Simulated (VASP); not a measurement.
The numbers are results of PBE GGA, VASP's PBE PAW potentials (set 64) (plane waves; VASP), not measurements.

VASP input:

KPOINTS:
```
Automatic mesh
0
Gamma
3 2 3
0.5 0.5 0.5
```

### POSCAR
```
DyScO3
1
    5.8053180000     0.0000000000     0.0000000000
    0.0000000000     8.0681320000     0.0000000000
    0.0000000000     0.0000000000     5.5082070000
Dy Sc O
4 4 12
Direct
  0.0621500000   0.7500000000   0.9798800000
  0.9378500000   0.2500000000   0.0201200000
  0.4378500000   0.2500000000   0.4798800000
  0.5621500000   0.7500000000   0.5201200000
  0.5000000000   0.5000000000   0.0000000000
  0.0000000000   0.5000000000   0.5000000000
  0.0000000000   0.0000000000   0.5000000000
  0.5000000000   0.0000000000   0.0000000000
  0.3063600000   0.5683900000   0.6910500000
  0.6936400000   0.4316100000   0.3089500000
  0.1936400000   0.4316100000   0.1910500000
  0.8063600000   0.5683900000   0.8089500000
  0.8063600000   0.9316100000   0.8089500000
  0.1936400000   0.0683900000   0.1910500000
  0.6936400000   0.0683900000   0.3089500000
  0.3063600000   0.9316100000   0.6910500000
  0.5573700000   0.2500000000   0.8693000000
  0.4426300000   0.7500000000   0.1307000000
  0.9426300000   0.7500000000   0.3693000000
  0.0573700000   0.2500000000   0.6307000000
```

INCAR:
```
# general
SYSTEM  = DyScO3
PREC    = Accurate
ENCUT   = 200
LREAL   = Auto
LASPH   = .TRUE.

# electronic loop
EDIFF   = 1E-6
NELM    = 100
ALGO    = Normal
LMAXMIX = 6

# smearing
ISMEAR  = -1
SIGMA   = 0.01

# functional
GGA     = PE

# spin
ISPIN   = 2

# ions
ISIF    = 2

# output
LWAVE   = .FALSE.
LCHARG  = .FALSE.
LORBIT  = 11
```

POTCAR, in this order: Dy Sc_sv O (PBE.64 set). Program: vasp_std. The INCAR's line for the spin-polarised start is left out here.

The run wrote:

**OSZICAR**
```
...
DAV:  12    -0.187399226731E+03   -0.27614E+00   -0.24681E-01  2272   0.387E+00    0.243E+01
DAV:  13    -0.187321325073E+03    0.77902E-01   -0.99118E-02  2544   0.952E-01    0.251E+01
DAV:  14    -0.187235060442E+03    0.86265E-01   -0.11788E-02  2808   0.825E-01    0.272E+01
DAV:  15    -0.187372742732E+03   -0.13768E+00   -0.16321E-01  2616   0.746E+00    0.139E+01
DAV:  16    -0.187364230630E+03    0.85121E-02   -0.70812E-02  3016   0.316E+00    0.131E+01
DAV:  17    -0.187371561659E+03   -0.73310E-02   -0.31858E-02  2728   0.162E+00    0.132E+01
DAV:  18    -0.187389583417E+03   -0.18022E-01   -0.11520E-02  2464   0.147E+00    0.102E+01
DAV:  19    -0.187404559856E+03   -0.14976E-01   -0.11376E-02  2576   0.129E+00    0.777E+00
DAV:  20    -0.187436217340E+03   -0.31657E-01   -0.92597E-03  2328   0.178E+00    0.118E+01
DAV:  21    -0.187428681329E+03    0.75360E-02   -0.62008E-03  2480   0.113E+00    0.132E+01
DAV:  22    -0.187411082599E+03    0.17599E-01   -0.40308E-03  2384   0.915E-01    0.114E+01
DAV:  23    -0.187402885068E+03    0.81975E-02   -0.98745E-03  2720   0.179E+00    0.400E+00
DAV:  24    -0.187431583252E+03   -0.28698E-01   -0.85781E-03  2824   0.809E-01    0.221E+00
DAV:  25    -0.187437378103E+03   -0.57949E-02   -0.31521E-03  2664   0.521E-01    0.209E+00
DAV:  26    -0.187436904696E+03    0.47341E-03   -0.13787E-03  2320   0.115E-01    0.218E+00
DAV:  27    -0.187435661974E+03    0.12427E-02   -0.31602E-04  2776   0.284E-01    0.253E+00
DAV:  28    -0.187435746609E+03   -0.84634E-04   -0.45464E-04  3008   0.255E-01    0.253E+00
DAV:  29    -0.187436301365E+03   -0.55476E-03   -0.15635E-03  3024   0.528E-01    0.307E+00
DAV:  30    -0.187438021261E+03   -0.17199E-02   -0.11721E-03  2440   0.442E-01    0.343E+00
DAV:  31    -0.187438878757E+03   -0.85750E-03   -0.38628E-04  2800   0.226E-01    0.390E+00
DAV:  32    -0.187437523376E+03    0.13554E-02   -0.27919E-04  2224   0.143E-01    0.374E+00
DAV:  33    -0.187437762893E+03   -0.23952E-03   -0.85375E-05  2384   0.665E-02    0.381E+00
DAV:  34    -0.187437972794E+03   -0.20990E-03   -0.20548E-05  2560   0.550E-02    0.382E+00
DAV:  35    -0.187437659258E+03    0.31354E-03   -0.23339E-05  2000   0.183E-02    0.384E+00
DAV:  36    -0.187437805885E+03   -0.14663E-03   -0.91403E-06  2248   0.366E-02    0.375E+00
DAV:  37    -0.187437877546E+03   -0.71661E-04   -0.70615E-06  2312   0.299E-02    0.366E+00
DAV:  38    -0.187437703608E+03    0.17394E-03   -0.54036E-06  1984   0.337E-02    0.374E+00
DAV:  39    -0.187438427937E+03   -0.72433E-03   -0.49071E-05  2576   0.149E-01    0.337E+00
DAV:  40    -0.187439113118E+03   -0.68518E-03   -0.65063E-05  3120   0.111E-01    0.315E+00
DAV:  41    -0.187439729685E+03   -0.61657E-03   -0.36013E-05  3048   0.984E-02    0.297E+00
DAV:  42    -0.187440770133E+03   -0.10404E-02   -0.42518E-05  2464   0.183E-01    0.276E+00
DAV:  43    -0.187441371933E+03   -0.60180E-03   -0.67445E-05  3096   0.904E-02    0.268E+00
DAV:  44    -0.187440819827E+03    0.55211E-03   -0.78487E-05  2240   0.980E-02    0.273E+00
DAV:  45    -0.187442400500E+03   -0.15807E-02   -0.26771E-04  2498   0.381E-01    0.210E+00
DAV:  46    -0.187443153560E+03   -0.75306E-03   -0.12715E-04  2784   0.700E-02    0.205E+00
DAV:  47    -0.187443296488E+03   -0.14293E-03   -0.37348E-05  2496   0.262E-02    0.205E+00
DAV:  48    -0.187443121438E+03    0.17505E-03   -0.17462E-05  1792   0.247E-02    0.203E+00
DAV:  49    -0.187443761410E+03   -0.63997E-03   -0.15858E-05  2032   0.104E-01    0.200E+00
DAV:  50    -0.187444595593E+03   -0.83418E-03   -0.40219E-05  2594   0.168E-01    0.202E+00
DAV:  51    -0.187443477054E+03    0.11185E-02   -0.65206E-05  2242   0.168E-01    0.210E+00
DAV:  52    -0.187444270843E+03   -0.79379E-03   -0.23081E-05  2034   0.105E-01    0.205E+00
DAV:  53    -0.187443386395E+03    0.88445E-03   -0.14102E-03  2414   0.101E+00    0.128E+00
DAV:  54    -0.187448343228E+03   -0.49568E-02   -0.59892E-04  2262   0.867E-02    0.131E+00
DAV:  55    -0.187448403357E+03   -0.60129E-04   -0.70598E-05  2776   0.244E-02    0.134E+00
DAV:  56    -0.187449234958E+03   -0.83160E-03   -0.11113E-04  2762   0.261E-01    0.157E+00
DAV:  57    -0.187449363004E+03   -0.12805E-03   -0.70650E-05  2180   0.266E-02    0.161E+00
DAV:  58    -0.187449162062E+03    0.20094E-03   -0.12816E-05  2048   0.398E-02    0.164E+00
DAV:  59    -0.187449539583E+03   -0.37752E-03   -0.18509E-05  2056   0.102E-01    0.158E+00
DAV:  60    -0.187448881247E+03    0.65834E-03   -0.28448E-05  2268   0.108E-01    0.153E+00
DAV:  61    -0.187450050595E+03   -0.11693E-02   -0.20379E-04  2596   0.307E-01    0.161E+00
DAV:  62    -0.187450272472E+03   -0.22188E-03   -0.74211E-05  2600   0.204E-01    0.146E+00
DAV:  63    -0.187449853636E+03    0.41884E-03   -0.14235E-04  2348   0.203E-01    0.133E+00
DAV:  64    -0.187449669963E+03    0.18367E-03   -0.82805E-05  2672   0.132E-01    0.119E+00
DAV:  65    -0.187449681717E+03   -0.11754E-04   -0.48675E-05  2864   0.811E-02    0.119E+00
DAV:  66    -0.187450162824E+03   -0.48111E-03   -0.53322E-05  2354   0.531E-02    0.127E+00
DAV:  67    -0.187450114312E+03    0.48512E-04   -0.10479E-05  2176   0.198E-02    0.125E+00
DAV:  68    -0.187449916381E+03    0.19793E-03   -0.96701E-06  1904   0.473E-02    0.127E+00
DAV:  69    -0.187449700120E+03    0.21626E-03   -0.66284E-06  2162   0.576E-02    0.122E+00
DAV:  70    -0.187448535783E+03    0.11643E-02   -0.58248E-05  2236   0.216E-01    0.118E+00
DAV:  71    -0.187449263272E+03   -0.72749E-03   -0.76479E-05  2540   0.159E-01    0.721E-01
DAV:  72    -0.187448652106E+03    0.61117E-03   -0.60921E-05  2332   0.145E-01    0.725E-01
DAV:  73    -0.187447778851E+03    0.87325E-03   -0.59449E-05  2624   0.174E-01    0.745E-01
DAV:  74    -0.187447155534E+03    0.62332E-03   -0.52026E-05  2736   0.152E-01    0.738E-01
DAV:  75    -0.187447041083E+03    0.11445E-03   -0.73916E-05  3032   0.796E-02    0.700E-01
DAV:  76    -0.187447359117E+03   -0.31803E-03   -0.74198E-05  2058   0.298E-02    0.705E-01
DAV:  77    -0.187447201616E+03    0.15750E-03   -0.90344E-06  1920   0.348E-02    0.707E-01
DAV:  78    -0.187447146010E+03    0.55606E-04   -0.17422E-06  1528   0.178E-02    0.706E-01
DAV:  79    -0.187447268969E+03   -0.12296E-03   -0.42247E-06  1768   0.199E-02    0.693E-01
DAV:  80    -0.187446140859E+03    0.11281E-02   -0.42612E-05  2156   0.173E-01    0.746E-01
DAV:  81    -0.187441878956E+03    0.42619E-02   -0.28778E-04  2366   0.474E-01    0.930E-01
DAV:  82    -0.187442919160E+03   -0.10402E-02   -0.11961E-04  2924   0.129E-01    0.887E-01
DAV:  83    -0.187443193954E+03   -0.27479E-03   -0.68251E-05  2696   0.507E-02    0.854E-01
DAV:  84    -0.187443220784E+03   -0.26830E-04   -0.23718E-05  2352   0.224E-02    0.847E-01
DAV:  85    -0.187441854000E+03    0.13668E-02   -0.22198E-05  2548   0.163E-01    0.896E-01
DAV:  86    -0.187440854047E+03    0.99995E-03   -0.35156E-05  2634   0.154E-01    0.919E-01
DAV:  87    -0.187442327454E+03   -0.14734E-02   -0.81232E-05  2348   0.152E-01    0.781E-01
DAV:  88    -0.187442095798E+03    0.23166E-03   -0.16737E-04  2936   0.550E-02    0.699E-01
DAV:  89    -0.187438115143E+03    0.39807E-02   -0.22599E-04  2414   0.402E-01    0.880E-01
DAV:  90    -0.187436413556E+03    0.17016E-02   -0.13490E-04  2792   0.284E-01    0.971E-01
DAV:  91    -0.187434774559E+03    0.16390E-02   -0.86305E-05  2408   0.253E-01    0.107E+00
DAV:  92    -0.187436513228E+03   -0.17387E-02   -0.22548E-04  2270   0.840E-02    0.940E-01
DAV:  93    -0.187437869068E+03   -0.13558E-02   -0.34338E-05  2612   0.164E-01    0.822E-01
DAV:  94    -0.187439689990E+03   -0.18209E-02   -0.15948E-04  2558   0.337E-01    0.625E-01
DAV:  95    -0.187439973949E+03   -0.28396E-03   -0.16827E-04  2294   0.466E-02    0.661E-01
DAV:  96    -0.187440077302E+03   -0.10335E-03   -0.40190E-05  2760   0.319E-02    0.653E-01
DAV:  97    -0.187440492763E+03   -0.41546E-03   -0.43088E-06  1656   0.628E-02    0.631E-01
DAV:  98    -0.187441486366E+03   -0.99360E-03   -0.38542E-05  2366   0.174E-01    0.564E-01
DAV:  99    -0.187442238328E+03   -0.75196E-03   -0.27347E-05  2360   0.136E-01    0.534E-01
DAV: 100    -0.187442985222E+03   -0.74689E-03   -0.25874E-05  2258   0.141E-01
   1 F= -.18744299E+03 E0= -.18744299E+03  d E =-.210415E-06  mag=    20.0000
```

File OUTCAR:
```
------------------------ aborting loop EDIFF was not reached (unconverged)  ----------------------------
  FORCE on cell =-STRESS in cart. coord.  units (eV):
  Direction    XX          YY          ZZ          XY          YZ          ZX
  --------------------------------------------------------------------------------------
  Total     -279.5939240   -277.6486016   -277.2317557      0.0000000      0.0000000      0.0000000
  in kB    -1736.3171291  -1724.2364071  -1721.6477358      0.0000000      0.0000000      0.0000000
  external PRESSURE =   -1727.4004240 kB  Pullay stress =       0.0000000 kB
  volume of cell :      257.99
      direct lattice vectors                 reciprocal lattice vectors
     5.805318000  0.000000000  0.000000000     0.172255852  0.000000000  0.000000000
     0.000000000  8.068132000  0.000000000     0.000000000  0.123944427  0.000000000
     0.000000000  0.000000000  5.508207000     0.000000000  0.000000000  0.181547280
 POSITION                                       TOTAL-FORCE (eV/Angst)
 -----------------------------------------------------------------------------------
      0.36080      6.05110      5.39738        -0.607308      0.000000      0.385599
      5.44452      2.01703      0.11083         0.607308      0.000000     -0.385599
      2.54186      2.01703      2.64328         0.607308      0.000000      0.385599
      3.26346      6.05110      2.86493        -0.607308      0.000000     -0.385599
      2.90266      4.03407      0.00000         0.000000      0.000000      0.000000
      0.00000      4.03407      2.75410         0.000000      0.000000      0.000000
      0.00000      0.00000      2.75410         0.000000      0.000000      0.000000
      2.90266      0.00000      0.00000         0.000000      0.000000      0.000000
      1.77852      4.58585      3.80645         0.367270      0.229477     -0.325066
      4.02680      3.48229      1.70176        -0.367270     -0.229477      0.325066
      1.12414      3.48229      1.05234        -0.367270     -0.229477     -0.325066
      4.68118      4.58585      4.45586         0.367270      0.229477      0.325066
      4.68118      7.51635      4.45586         0.367270     -0.229477      0.325066
      1.12414      0.55178      1.05234        -0.367270      0.229477     -0.325066
      4.02680      0.55178      1.70176        -0.367270      0.229477      0.325066
      1.77852      7.51635      3.80645         0.367270     -0.229477     -0.325066
      3.23571      2.01703      4.78828        -0.030251      0.000000     -0.325764
      2.56961      6.05110      0.71992         0.030251      0.000000      0.325764
      5.47227      6.05110      2.03418         0.030251      0.000000     -0.325764
      0.33305      2.01703      3.47403        -0.030251      0.000000      0.325764
 -----------------------------------------------------------------------------------
    total drift:                                0.000000      0.000000      0.000000
  FREE ENERGIE OF THE ION-ELECTRON SYSTEM (eV)
  ---------------------------------------------------
  free  energy   TOTEN  =      -187.4429852224 eV

  energy  without entropy=     -187.4429850119  energy(sigma->0) =     -187.44298512

 total charge

# of ion       s       p       d       f       tot
--------------------------------------------------
    1        2.077   6.362   0.620   9.155  18.214
    2        2.077   6.362   0.620   9.155  18.214
    3        2.077   6.362   0.620   9.155  18.214
    4        2.077   6.362   0.620   9.155  18.214
    5        2.212   6.276   0.999   0.000   9.488
    6        2.212   6.276   0.999   0.000   9.488
    7        2.212   6.276   0.999   0.000   9.488
    8        2.212   6.276   0.999   0.000   9.488
    9        1.883   3.588   0.000   0.000   5.471
   10        1.883   3.588   0.000   0.000   5.471
   11        1.883   3.588   0.000   0.000   5.471
   12        1.883   3.588   0.000   0.000   5.471
   13        1.883   3.588   0.000   0.000   5.471
   14        1.883   3.588   0.000   0.000   5.471
   15        1.883   3.588   0.000   0.000   5.471
   16        1.883   3.588   0.000   0.000   5.471
   17        1.883   3.600   0.000   0.000   5.483
   18        1.883   3.600   0.000   0.000   5.483
   19        1.883   3.600   0.000   0.000   5.483
   20        1.883   3.600   0.000   0.000   5.483
--------------------------------------------------
tot         39.752  93.658   6.478  36.620 176.508

 magnetization (x)

# of ion       s       p       d       f       tot
--------------------------------------------------
    1        0.004  -0.052   0.033   4.874   4.858
    2        0.004  -0.052   0.033   4.874   4.858
    3        0.004  -0.052   0.033   4.874   4.858
    4        0.004  -0.052   0.033   4.874   4.858
    5        0.000   0.000  -0.002   0.000  -0.001
    6        0.000   0.000  -0.002   0.000  -0.001
    7        0.000   0.000  -0.002   0.000  -0.001
    8        0.000   0.000  -0.002   0.000  -0.001
    9        0.000   0.017   0.000   0.000   0.017
   10        0.000   0.017   0.000   0.000   0.017
   11        0.000   0.017   0.000   0.000   0.017
   12        0.000   0.017   0.000   0.000   0.017
   13        0.000   0.017   0.000   0.000   0.017
   14        0.000   0.017   0.000   0.000   0.017
   15        0.000   0.017   0.000   0.000   0.017
   16        0.000   0.017   0.000   0.000   0.017
   17        0.000   0.026   0.000   0.000   0.027
   18        0.000   0.026   0.000   0.000   0.027
   19        0.000   0.026   0.000   0.000   0.027
   20        0.000   0.026   0.000   0.000   0.027
--------------------------------------------------
tot          0.018   0.032   0.125  19.494  19.669
```
(Selected blocks of OUTCAR.)

### stdout
```
...
DAV:  81    -0.187441878956E+03    0.42619E-02   -0.28778E-04  2366   0.474E-01    0.930E-01
DAV:  82    -0.187442919160E+03   -0.10402E-02   -0.11961E-04  2924   0.129E-01    0.887E-01
DAV:  83    -0.187443193954E+03   -0.27479E-03   -0.68251E-05  2696   0.507E-02    0.854E-01
DAV:  84    -0.187443220784E+03   -0.26830E-04   -0.23718E-05  2352   0.224E-02    0.847E-01
DAV:  85    -0.187441854000E+03    0.13668E-02   -0.22198E-05  2548   0.163E-01    0.896E-01
DAV:  86    -0.187440854047E+03    0.99995E-03   -0.35156E-05  2634   0.154E-01    0.919E-01
DAV:  87    -0.187442327454E+03   -0.14734E-02   -0.81232E-05  2348   0.152E-01    0.781E-01
DAV:  88    -0.187442095798E+03    0.23166E-03   -0.16737E-04  2936   0.550E-02    0.699E-01
DAV:  89    -0.187438115143E+03    0.39807E-02   -0.22599E-04  2414   0.402E-01    0.880E-01
DAV:  90    -0.187436413556E+03    0.17016E-02   -0.13490E-04  2792   0.284E-01    0.971E-01
DAV:  91    -0.187434774559E+03    0.16390E-02   -0.86305E-05  2408   0.253E-01    0.107E+00
DAV:  92    -0.187436513228E+03   -0.17387E-02   -0.22548E-04  2270   0.840E-02    0.940E-01
DAV:  93    -0.187437869068E+03   -0.13558E-02   -0.34338E-05  2612   0.164E-01    0.822E-01
DAV:  94    -0.187439689990E+03   -0.18209E-02   -0.15948E-04  2558   0.337E-01    0.625E-01
DAV:  95    -0.187439973949E+03   -0.28396E-03   -0.16827E-04  2294   0.466E-02    0.661E-01
DAV:  96    -0.187440077302E+03   -0.10335E-03   -0.40190E-05  2760   0.319E-02    0.653E-01
DAV:  97    -0.187440492763E+03   -0.41546E-03   -0.43088E-06  1656   0.628E-02    0.631E-01
DAV:  98    -0.187441486366E+03   -0.99360E-03   -0.38542E-05  2366   0.174E-01    0.564E-01
DAV:  99    -0.187442238328E+03   -0.75196E-03   -0.27347E-05  2360   0.136E-01    0.534E-01
DAV: 100    -0.187442985222E+03   -0.74689E-03   -0.25874E-05  2258   0.141E-01

 -----------------------------------------------------------------------------
|                                                                             |
|           W    W    AA    RRRRR   N    N  II  N    N   GGGG   !!!           |
|           W    W   A  A   R    R  NN   N  II  NN   N  G    G  !!!           |
|           W    W  A    A  R    R  N N  N  II  N N  N  G       !!!           |
|           W WW W  AAAAAA  RRRRR   N  N N  II  N  N N  G  GGG   !            |
|           WW  WW  A    A  R   R   N   NN  II  N   NN  G    G                |
|           W    W  A    A  R    R  N    N  II  N    N   GGGG   !!!           |
|                                                                             |
|     The electronic self-consistency was not achieved in the given           |
|     number of steps (NELM). The forces and other quantities evaluated       |
|     might not be reliable so examine the results carefully. If you find     |
|     spurious results, we suggest increasing NELM, if you were close to      |
|     convergence or switching to a different ALGO or adjusting the           |
|     density mixing parameters otherwise.                                    |
|                                                                             |
 -----------------------------------------------------------------------------

   1 F= -.18744299E+03 E0= -.18744299E+03  d E =-.210415E-06  mag=    20.0000
```

The run did not converge; its last values are not results.

A cut-off of 200 eV is far too low for oxygen's PAW potential: energy and forces are off too, and the stress carries a large Pulay error, which pulls relaxed volumes low. The run has a spin-polarised start. Other spin orders were not tried in this run.

The structure comes from a computed database's DyScO3 entry, with its cell rescaled; how it stands against other phases isn't given here. The cell was not relaxed at this level. The run is one of a series of settings (ENCUT = 200 against the base run), some of them coarse on purpose.
